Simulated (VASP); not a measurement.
Data:

```
MnAs
1.0
    1.86000    -3.22161     0.00000
    1.86000     3.22161     0.00000
    0.00000     0.00000     5.70000
Mn As
2 2
Cartesian
  0.00000   0.00000   2.85000
  0.00000   0.00000   0.00000
  1.86000   1.07387   1.42500
  1.86000  -1.07387   4.27500
```
Starting moments (μB, in the order of the record's atoms Mn Mn As As): 3.6 3.6 0.0 0.0.

The numbers are results of PBE GGA with D3 dispersion (zero damping), VASP's PBE PAW potentials (set 64) (plane waves; VASP), not measurements. Settings: 400 eV cut-off, 9×9×5 Γ-centred mesh, first-order Methfessel-Paxton smearing of 0.10 eV, potentials Mn_pv As.

The moments were started parallel, and other spin orders were not tried in this run.

Predict the cell moment, energy per atom (σ→0), pressure, band gap (on the k-mesh) with the smallest direct gap where there is one.

```yaml
band gap (on the k-mesh): none (metal, semimetal or under 0.01 eV)
cell_moment: 6.27 μB
energy per atom (σ→0): -7.307 eV/atom
pressure: -7.01 GPa
```

Give the moment on each site (PAW-sphere projection).

```
site  moment (μB)
----  -----------
Mn1          3.20
Mn2          3.20
As3         -0.13
As4         -0.13
```

Total energies compare only between runs with the same potentials, cut-off and functional.

The compound is MnAs in the NiAs type structure. The cell was not relaxed at this level. The run is one of a series of settings (IVDW = 11 against the base run), some of them coarse on purpose.
